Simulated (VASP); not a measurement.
Method: PBEsol GGA, VASP's PBE PAW potentials (set 64) (plane waves; VASP).

VASP ran on this input.

**KPOINTS**
```
Automatic mesh
0
Gamma
9 9 3
0 0 0
```

POSCAR:
```
C
1
    2.4602601935     0.0000000000     0.0000000000
   -1.2301300968     2.1306482308     0.0000000000
   -0.0000000000     0.0000000000     7.0415448925
C
4
Direct
  1.0000000000   1.0000000000   0.2500000000
  1.0000000000   0.0000000000   0.7500000000
  0.3333330000   0.6666670000   0.2500000000
  0.6666670000   0.3333330000   0.7500000000
```

### INCAR
```
LASPH = .True.
PREC = Accurate
ISMEAR = 0
ISIF = 3
NSW = 60   # most ionic steps
LREAL = .False.
LWAVE = .False.
IBRION = 2
GGA = PS   # PBEsol
NELM = 100
ENCUT = 520
ALGO = Normal   # blocked Davidson
SIGMA = 0.05
EDIFFG = -0.02   # ionic stop
SYSTEM = C
EDIFF = 1E-6   # SCF stop (eV)
LCHARG = .False.
```

POTCAR, in this order: C (PBE.64 set). Program: vasp_std.

Without a dispersion term in the relaxation, distances and binding between the weakly bound layers, chains or molecules are unreliable, and so is what depends on them.

Estimate the energy per atom (σ→0), volume per atom, band gap (on the k-mesh).

```
Quantity                                                    Result
------------------------  ----------------------------------------
energy per atom (σ→0)                               -9.640 eV/atom
band gap (on the k-mesh)  none (metal, semimetal or under 0.01 eV)
volume per atom                                      9.24 Å^3/atom
```

OSZICAR:
```
...
DAV:   4    -0.385589382317E+02   -0.25760E-07   -0.59765E-07   484   0.628E-03
   2 F= -.38558938E+02 E0= -.38558256E+02  d E =0.185028E-03
       N       E                     dE             d eps       ncg     rms          rms(c)
DAV:   1    -0.385591932163E+02   -0.25501E-03   -0.31055E-03   644   0.591E-01    0.423E-02
DAV:   2    -0.385591755271E+02    0.17689E-04   -0.39510E-05   732   0.561E-02    0.270E-02
DAV:   3    -0.385591652180E+02    0.10309E-04   -0.12737E-05   672   0.306E-02    0.487E-03
DAV:   4    -0.385591651598E+02    0.58222E-07   -0.29206E-07   472   0.438E-03
   3 F= -.38559165E+02 E0= -.38558482E+02  d E =-.418998E-04
```

The structure comes from a measured C entry (P6_3/mmc) of the Crystallography Open Database, whose conditions weren't checked. This run relaxes it. Symmetry was kept, so distortions that lower it aren't found. The k-mesh is coarse (spacing up to 0.33 per Å, 2π included), so the numbers may not be converged in it. The start is the result of an earlier pass.
